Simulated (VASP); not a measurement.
# LiCaCl3: structure and properties in VASP, part 2 of 6

Aim: relax LiCaCl3, then compute properties on the relaxed cell. The cell is invented: it takes the structure of a Materials Project entry for KCaCl3 (space group 221 there), with some of its atoms replaced by other elements, volume scaled by an estimate. It may not be a known or stable phase.

VASP 6.6.1; LDA; plane waves and PAW (Ca_sv, Cl, Li_sv); invented cell.

So far, gap on the k-mesh (eV): step 2 (rough relaxation of the start cell) 3.77. The relaxed cell has a = 5.187 Å (conventional setting).

**3. Full relaxation (LDA)**

Properties are meant for the cell that this level of theory prefers, so cell and atoms are relaxed first (ISIF = 3) until forces and stress are small; EDIFFG sets the threshold.

The input, INCAR:

```
SYSTEM = LiCaCl3
PREC = Accurate
ENCUT = 650
EDIFF = 1E-06
NELM = 100
ISMEAR = 0
SIGMA = 0.05
LREAL = .FALSE.
ALGO = Normal
GGA = CA
NBANDS = 23
LORBIT = 11
LWAVE = .FALSE.
LCHARG = .FALSE.
KPAR = 2
IBRION = 2
NSW = 60
ISIF = 3
EDIFFG = -0.01
```

The input, POSCAR:

```
LiCaCl3
1.0
    5.1869592828      0.0000000000      0.0000000000
    0.0000000000      5.1869592828      0.0000000000
    0.0000000000      0.0000000000      5.1869592828
Ca Cl Li
1 3 1
Direct
    0.5000000000      0.5000000000      0.5000000000
    0.0000000000      0.5000000000      0.5000000000
    0.5000000000      0.0000000000      0.5000000000
    0.5000000000      0.5000000000      0.0000000000
    0.0000000000      0.0000000000      0.0000000000
```

The input, KPOINTS:

```
Automatic mesh
0
Gamma
5 5 5
0 0 0
```

The projector-augmented-wave data sets are Ca_sv, Cl and Li_sv (LDA family, release 64).

The run is started by

```bash
> mpirun -np 2 vasp_std
```

Output:

```text
[... set-up lines as in an earlier step ...]
 entering main loop
       N       E                     dE             d eps       ncg     rms          rms(c)
DAV:   1     0.306505462073E+03    0.30651E+03   -0.16565E+04   460   0.156E+03
DAV:   2     0.352607060591E+01   -0.30298E+03   -0.29529E+03   642   0.337E+02
DAV:   3    -0.198744988629E+02   -0.23401E+02   -0.23309E+02   658   0.871E+01
DAV:   4    -0.213866965337E+02   -0.15122E+01   -0.15101E+01   859   0.177E+01
DAV:   5    -0.214130130756E+02   -0.26317E-01   -0.26315E-01   598   0.221E+00    0.539E+00
DAV:   6    -0.206760838013E+02    0.73693E+00   -0.10615E+00   600   0.435E+00    0.369E+00
DAV:   7    -0.204376156962E+02    0.23847E+00   -0.44110E-01   586   0.326E+00    0.154E+00
DAV:   8    -0.204098688994E+02    0.27747E-01   -0.73181E-02   724   0.164E+00    0.279E-01
DAV:   9    -0.204094462377E+02    0.42266E-03   -0.55853E-03   619   0.501E-01    0.170E-01
DAV:  10    -0.204095784818E+02   -0.13224E-03   -0.57523E-04   770   0.152E-01    0.308E-02
DAV:  11    -0.204095542308E+02    0.24251E-04   -0.20126E-04   601   0.116E-01    0.949E-03
DAV:  12    -0.204095568192E+02   -0.25884E-05   -0.23177E-05   732   0.262E-02    0.582E-03
DAV:  13    -0.204095570388E+02   -0.21957E-06   -0.10518E-06   434   0.842E-03
   1 F= -.20409557E+02 E0= -.20409557E+02  d E =-.204096E+02
 curvature:   0.00 expect dE= 0.000E+00 dE for cont linesearch  0.000E+00
 trial: gam= 0.00000 g(F)=  0.000E+00 g(S)=  0.146E-03 ort = 0.000E+00 (trialstep = 0.100E+01)
 search vector abs. value=  0.146E-03
 bond charge predicted
       N       E                     dE             d eps       ncg     rms          rms(c)
DAV:   1    -0.204105152915E+02   -0.95847E-03   -0.19977E-02   551   0.101E+00    0.181E-01
DAV:   2    -0.204097846165E+02    0.73067E-03   -0.19923E-03   628   0.269E-01    0.709E-02
DAV:   3    -0.204096437207E+02    0.14090E-03   -0.34767E-04   603   0.124E-01    0.350E-02
DAV:   4    -0.204096419778E+02    0.17429E-05   -0.11643E-04   768   0.440E-02    0.138E-02
DAV:   5    -0.204096435164E+02   -0.15386E-05   -0.62371E-06   580   0.201E-02    0.870E-03
DAV:   6    -0.204096441579E+02   -0.64152E-06   -0.59926E-07   436   0.557E-03
   2 F= -.20409644E+02 E0= -.20409644E+02  d E =-.871191E-04
 trial-energy change:   -0.000087  1 .order   -0.000092   -0.000146   -0.000038
 step:   1.6120(harm=  1.3468)  dis= 0.00000  next Energy=   -20.409655 (dE=-0.975E-04)
 reached required accuracy - stopping structural energy minimisation
```

The job ended after 58 s (2 MPI ranks of AMD EPYC 7R43, shared host; peak memory 0.5 GiB).

Parts of OUTCAR (step 3):

```text
  LATTYP: Found a simple cubic cell.
 ALAT       =     5.1869592828

The static configuration has the point symmetry O_h .

 Found     10 irreducible k-points:

   k-points           NKPTS =     10   k-points in BZ     NKDIM =     10   number of bands    NBANDS=     23

   dimension x,y,z NGX =    48 NGY =   48 NGZ =   48
   dimension x,y,z NGXF=    96 NGYF=   96 NGZF=   96

   ENCUT  =  650.0 eV  47.77 Ry    6.91 a.u.  10.78 10.78 10.78*2*pi/ulx,y,z

   NELECT =      34.0000    total number of electrons

 E-fermi :  -0.6556

 k-point     1 :       0.0000    0.0000    0.0000
  band No.  band energies     occupation
    ...
     13      -1.4917      2.00000
     14      -1.4917      2.00000
     15      -1.1688      2.00000
     16      -1.1688      2.00000
     17      -1.1688      2.00000
     18       2.7383      0.00000
     19       4.6337      0.00000
     20       4.6337      0.00000
     21       4.6337      0.00000
     22       6.4149      0.00000
    ...

 k-point     2 :       0.2000    0.0000    0.0000
  band No.  band energies     occupation
    ...
     13      -1.6021      2.00000
     14      -1.5987      2.00000
     15      -1.5500      2.00000
     16      -1.2252      2.00000
     17      -1.2252      2.00000
     18       3.1230      0.00000
     19       4.6726      0.00000
     20       5.0013      0.00000
     21       5.0013      0.00000
     22       6.0911      0.00000
    ...

  Total        0.0183072      0.0183072      0.0183072     -0.0000000     -0.0000000     -0.0000000
  in kB        0.2097494      0.2097494      0.2097494     -0.0000000     -0.0000000     -0.0000000
  external PRESSURE =       0.2097494 kB  Pullay stress =       0.0000000 kB

  energy-cutoff  :      650.00
  volume of cell :      139.84
      direct lattice vectors                 reciprocal lattice vectors
     5.190517246  0.000000000  0.000000000     0.192659027 -0.000000000 -0.000000000
     0.000000000  5.190517246  0.000000000    -0.000000000  0.192659027  0.000000000
     0.000000000 -0.000000000  5.190517246    -0.000000000 -0.000000000  0.192659027

 POSITION                                       TOTAL-FORCE (eV/Angst)
 -----------------------------------------------------------------------------------
      2.59526      2.59526      2.59526        -0.000000     -0.000000      0.000000
      0.00000      2.59526      2.59526        -0.000000      0.000000      0.000000
      2.59526      0.00000      2.59526         0.000000      0.000000      0.000000
      2.59526      2.59526      0.00000         0.000000      0.000000      0.000000
      0.00000      0.00000      0.00000         0.000000      0.000000      0.000000
 -----------------------------------------------------------------------------------
    total drift:                                0.000000     -0.000000     -0.000000

  FREE ENERGIE OF THE ION-ELECTRON SYSTEM (eV)
  ---------------------------------------------------
  free  energy   TOTEN  =       -20.4096441579 eV

  energy  without entropy=      -20.4096441579  energy(sigma->0) =      -20.40964416

 total charge
# of ion       s       p       d       tot
------------------------------------------
    1        2.040   5.871   0.301   8.212
    2        1.589   3.556   0.000   5.145
    3        1.589   3.556   0.000   5.145
    4        1.589   3.556   0.000   5.145
    5        1.984   0.005   0.000   1.989
--------------------------------------------------
tot          8.791  16.545   0.301  25.637

[... 2 parts as in an earlier step ...]

[... 7 further parts left out ...]
```

Little changed from the start: no atom moved by 0.005 Å and no cell edge by 0.1 %.

This step gave:

```
irreducible k-points            : 10
free energy (TOTEN)             : -20.41 eV
Fermi energy                    : -0.6556 eV
pressure                        : 0.02097 GPa
valence top at k                : 0.4, 0.4, 0.4
SCF cycles over all ionic steps : 19
gap on the k-mesh               : 3.662 eV
least direct gap on the k-mesh  : 3.907 eV
```

It ends with forces that vanish by symmetry and a pressure of 0.02 GPa.

**4. Density, ELF and potential (LDA)**

The relaxed cell gets a fresh self-consistent run, on a basis set for its own volume, to fix the density and to check the remaining stress.

Edit INCAR of step 3 so:

```diff
@@ -13,7 +13,5 @@
 LWAVE = .FALSE.
-LCHARG = .FALSE.
-KPAR = 2
-IBRION = 2
-NSW = 60
-ISIF = 3
-EDIFFG = -0.01
+LCHARG = .TRUE.
+ISIF = 2
+LELF = .TRUE.
+LVHAR = .TRUE.
```

Edit POSCAR of step 3 so:

```diff
@@ -2,5 +2,5 @@
 1.0
-    5.1869592828      0.0000000000      0.0000000000
-    0.0000000000      5.1869592828      0.0000000000
-    0.0000000000      0.0000000000      5.1869592828
+    5.1905172462      0.0000000000      0.0000000000
+    0.0000000000      5.1905172462      0.0000000000
+    0.0000000000      0.0000000000      5.1905172462
 Ca Cl Li
```

KPOINTS is that of step 3.

The run is started by

```bash
> mpirun -np 2 vasp_std
```

Output:

```text
[banner, memory and clock lines left out]
running    2 mpi-ranks, on    1 nodes
 distrk:  each k-point on    2 cores,    1 groups
 distr:  one band on    1 cores,    2 groups

 POSCAR found type information on POSCAR CaClLi
 POSCAR found :  3 types and       5 ions
 LDA part: xc-table for (Slater(with rela. corr.)+CA(PZ))
 , standard interpolation
|                                                                             |
|           W    W    AA    RRRRR   N    N  II  N    N   GGGG   !!!           |
|           W    W   A  A   R    R  NN   N  II  NN   N  G    G  !!!           |
|           W    W  A    A  R    R  N N  N  II  N N  N  G       !!!           |
|           W WW W  AAAAAA  RRRRR   N  N N  II  N  N N  G  GGG   !            |
|           WW  WW  A    A  R   R   N   NN  II  N   NN  G    G                |
|           W    W  A    A  R    R  N    N  II  N    N   GGGG   !!!           |
|                                                                             |
|     The number of bands has been changed from the values supplied in        |
|     The orbitals not found in the WAVECAR file will be initialized with     |
|     random numbers, which is usually adequate. For correlated               |
|     calculations, however, you should redo the groundstate calculation.     |
|     I found NBANDS = 23. Now, NBANDS = 24.                                  |
|                                                                             |

 POSCAR, INCAR and KPOINTS ok, starting setup
 FFT: planning ... GRIDC
 FFT: planning ... GRID_SOFT
 FFT: planning ... GRID
 WAVECAR not read
 entering main loop
       N       E                     dE             d eps       ncg     rms          rms(c)
DAV:   1     0.302691473085E+03    0.30269E+03   -0.16272E+04   480   0.148E+03
DAV:   2     0.338396502732E+01   -0.29931E+03   -0.29011E+03   680   0.331E+02
DAV:   3    -0.197747668405E+02   -0.23159E+02   -0.23074E+02   664   0.834E+01
DAV:   4    -0.213869714485E+02   -0.16122E+01   -0.16094E+01   904   0.172E+01
DAV:   5    -0.214120298650E+02   -0.25058E-01   -0.25057E-01   608   0.214E+00    0.539E+00
DAV:   6    -0.206760633158E+02    0.73597E+00   -0.10219E+00   608   0.417E+00    0.368E+00
DAV:   7    -0.204380865243E+02    0.23798E+00   -0.41521E-01   616   0.312E+00    0.154E+00
DAV:   8    -0.204099546060E+02    0.28132E-01   -0.70004E-02   768   0.158E+00    0.277E-01
DAV:   9    -0.204095736939E+02    0.38091E-03   -0.58444E-03   616   0.496E-01    0.167E-01
DAV:  10    -0.204097031795E+02   -0.12949E-03   -0.57106E-04   792   0.149E-01    0.317E-02
DAV:  11    -0.204096777712E+02    0.25408E-04   -0.20619E-04   632   0.115E-01    0.857E-03
DAV:  12    -0.204096802353E+02   -0.24641E-05   -0.23570E-05   752   0.265E-02    0.578E-03
DAV:  13    -0.204096804893E+02   -0.25397E-06   -0.90700E-07   448   0.744E-03
   1 F= -.20409680E+02 E0= -.20409680E+02  d E =-.234309E-17
```

The job ended after 47 s (2 MPI ranks; peak memory 0.34 GiB; 91 s of CPU time).

Parts of OUTCAR (step 4):

```text
  LATTYP: Found a simple cubic cell.
 ALAT       =     5.1905172462

The static configuration has the point symmetry O_h .

 Found     10 irreducible k-points:

   k-points           NKPTS =     10   k-points in BZ     NKDIM =     10   number of bands    NBANDS=     24

   ENCUT  =  650.0 eV  47.77 Ry    6.91 a.u.  10.79 10.79 10.79*2*pi/ulx,y,z

   NELECT =      34.0000    total number of electrons

 E-fermi :  -0.6306

 k-point     1 :       0.0000    0.0000    0.0000
  band No.  band energies     occupation
    ...
     13      -1.4917      2.00000
     14      -1.4917      2.00000
     15      -1.1688      2.00000
     16      -1.1688      2.00000
     17      -1.1688      2.00000
     18       2.7383      0.00000
     19       4.6339      0.00000
     20       4.6339      0.00000
     21       4.6339      0.00000
     22       6.4152      0.00000
    ...

 k-point     2 :       0.2000    0.0000    0.0000
  band No.  band energies     occupation
    ...
     13      -1.6020      2.00000
     14      -1.5986      2.00000
     15      -1.5500      2.00000
     16      -1.2252      2.00000
     17      -1.2252      2.00000
     18       3.1229      0.00000
     19       4.6729      0.00000
     20       5.0016      0.00000
     21       5.0016      0.00000
     22       6.0911      0.00000
    ...

  Total        0.0157567      0.0157567      0.0157567     -0.0000000      0.0000000      0.0000000
  in kB        0.1805276      0.1805276      0.1805276     -0.0000000      0.0000000      0.0000000
  external PRESSURE =       0.1805276 kB  Pullay stress =       0.0000000 kB

  energy-cutoff  :      650.00
  volume of cell :      139.84
      direct lattice vectors                 reciprocal lattice vectors
     5.190517246  0.000000000  0.000000000     0.192659027  0.000000000  0.000000000
     0.000000000  5.190517246  0.000000000     0.000000000  0.192659027  0.000000000
     0.000000000  0.000000000  5.190517246     0.000000000  0.000000000  0.192659027

 POSITION                                       TOTAL-FORCE (eV/Angst)
 -----------------------------------------------------------------------------------
      2.59526      2.59526      2.59526         0.000000      0.000000      0.000000
      0.00000      2.59526      2.59526         0.000000      0.000000      0.000000
      2.59526      0.00000      2.59526         0.000000      0.000000      0.000000
      2.59526      2.59526      0.00000         0.000000      0.000000      0.000000
      0.00000      0.00000      0.00000         0.000000      0.000000      0.000000
 -----------------------------------------------------------------------------------
    total drift:                                0.000000     -0.000000     -0.000000

  FREE ENERGIE OF THE ION-ELECTRON SYSTEM (eV)
  ---------------------------------------------------
  free  energy   TOTEN  =       -20.4096804893 eV

  energy  without entropy=      -20.4096804893  energy(sigma->0) =      -20.40968049

 total charge
# of ion       s       p       d       tot
------------------------------------------
    1        2.040   5.871   0.301   8.212
    2        1.589   3.557   0.000   5.145
    3        1.589   3.557   0.000   5.145
    4        1.589   3.557   0.000   5.145
    5        1.984   0.005   0.000   1.989
--------------------------------------------------
tot          8.791  16.545   0.301  25.637

[... 3 parts as in an earlier step ...]

[... 6 further parts left out ...]
```

Numbers from this step:

```yaml
scf_cycles: 13
bands: 24
fermi_energy: -0.6306 eV
pressure: 0.01805 GPa
```

Valence electrons inside each PAW sphere by angular momentum. Sphere charges, by row:

```tsv
atom	s (e)	p (e)	d (e)	tot (e)
Ca1	2.04	5.871	0.301	8.212
Cl2	1.589	3.557	0	5.145
Cl3	1.589	3.557	0	5.145
Cl4	1.589	3.557	0	5.145
Li5	1.984	0.005	0	1.989
```

ELF in the ac plane at fractional y = 0.500, with atoms of Ca and Cl within 0.2 Å of it. It is the smooth field of the valence electrons, not physical close to the nuclei.

Ten even steps from '_' (0.01) to '@' (0.87), each cell a mean:
```
____..**@@@@%%**@@@@%%--____
______--##@@@@@@@@@@++..____
++--..__::++####**==..__::==
@@%%++..____......____--##%%
@@@@%%--__==##%%**::..**@@@@
**@@@@==::####**%%++::##@@%%
==%%@@++--%%**++##**::%%@@**
@@@@@@==..**%%%%%%==..##@@@@
@@@@##::__..==++--____++%%@@
##**::__..::::--::..__..==##
::..__..++%%@@@@@@##--____::
______==%%@@@@@@@@@@##::____
____::**@@@@**==%%@@%%==____
```
Columns run along a (5.2 Å), rows up along c (5.2 Å). Atoms in or near the plane, at fractional coordinates: Ca at (0.50, 0.50), Cl at (0.00, 0.50), Cl at (0.50, 0.00).

Electrostatic potential energy in the ac plane at fractional y = 0.500, with atoms of Ca and Cl within 0.2 Å of it. With pseudopotentials it is smooth inside the atoms' cores, unlike the true potential.

Values in eV, 13 rows by 14 columns, each cell a mean:
```
  7   7   7   6   1 -29 -74 -82 -57 -10   4   6   7   7
  7   7   7   6   4  -3 -24 -33 -14   1   5   7   7   7
  6   6   6   6   5   3   0   0   1   4   6   6   7   6
  3   4   5   5   3   0  -3  -4  -1   2   4   5   5   3
-32 -13   1   3   0  -8 -16 -18 -13  -4   2   3  -3 -24
-82 -57 -11   0  -5 -17 -28 -31 -23 -11  -1  -1 -29 -74
-83 -69 -16   0  -6 -19 -31 -35 -26 -13  -2  -3 -39 -82
-65 -36  -4   2  -3 -13 -22 -25 -19  -8   0   1 -15 -54
 -7   0   4   4   2  -3  -9 -10  -6  -1   3   4   2  -3
  5   6   6   6   4   2   0   0   1   3   5   6   6   5
  7   7   7   6   5   2  -5  -8  -1   3   6   7   7   7
  7   7   7   6   3 -15 -54 -65 -36  -3   5   7   7   7
  7   7   7   6   0 -38 -82 -83 -68 -15   4   6   7   7
```
Columns run along a (5.2 Å; values clipped at the 3rd and 97th percentile), rows up along c (5.2 Å). Atoms in or near the plane, at fractional coordinates: Ca at (0.50, 0.50), Cl at (0.00, 0.50), Cl at (0.50, 0.00).

Valence density in the ac plane at fractional y = 0.500, with atoms of Ca and Cl within 0.2 Å of it. It is the smooth field of the valence electrons, not physical close to the nuclei.

Values in e/Å³, 13 rows by 14 columns, each cell a mean:
```
0.0 0.0 0.0 0.1 0.4 1.3 1.5 1.1 1.6 0.9 0.2 0.1 0.0 0.0
0.0 0.0 0.0 0.1 0.2 0.7 1.3 1.4 1.0 0.4 0.1 0.1 0.0 0.0
0.1 0.1 0.1 0.1 0.1 0.2 0.4 0.5 0.3 0.2 0.1 0.1 0.1 0.1
0.4 0.3 0.2 0.1 0.1 0.1 0.3 0.3 0.2 0.1 0.1 0.1 0.2 0.3
1.4 1.0 0.4 0.2 0.2 0.5 1.5 1.9 1.0 0.3 0.1 0.3 0.7 1.2
1.1 1.6 0.9 0.3 0.4 1.7 4.4 5.3 3.2 0.9 0.3 0.5 1.3 1.5
0.3 1.6 1.0 0.4 0.5 2.2 5.3 6.3 3.9 1.1 0.3 0.6 1.5 1.1
1.6 1.4 0.7 0.3 0.3 1.1 2.9 3.6 2.0 0.5 0.2 0.4 1.0 1.6
0.8 0.5 0.3 0.1 0.1 0.2 0.6 0.8 0.4 0.1 0.1 0.2 0.4 0.7
0.2 0.1 0.1 0.1 0.1 0.2 0.3 0.3 0.2 0.1 0.1 0.1 0.1 0.2
0.0 0.0 0.0 0.1 0.2 0.4 0.7 0.9 0.6 0.3 0.1 0.0 0.0 0.0
0.0 0.0 0.0 0.1 0.3 1.0 1.6 1.7 1.4 0.6 0.2 0.1 0.0 0.0
0.0 0.0 0.0 0.1 0.5 1.4 1.1 0.3 1.5 1.0 0.3 0.1 0.0 0.0
```
Columns run along a (5.2 Å), rows up along c (5.2 Å). Atoms in or near the plane, at fractional coordinates: Ca at (0.50, 0.50), Cl at (0.00, 0.50), Cl at (0.50, 0.00).

In this run the pressure is 0.02 GPa, small enough to go on.

(Continued in part 3 of 6.)

[Lines on the potential files, build, host, timing and source positions are cut from VASP's logs without a mark.]

[Logs are printed without paths, hosts, clocks, repeated set-up lines and the standing remarks that a program may print on its own settings, such as how far it seeks lower states.]

[Hosts, paths, dates, database ids (printed as entryN), source tags and the programs' standing remarks are cut or masked in the printed files.]

[A measured line is paired with the nearest computed mode of its activity, which favours agreement.]

[In band tables of VASP the shares of atoms and orbitals are scaled to a sum of 1 inside the atoms' spheres.]
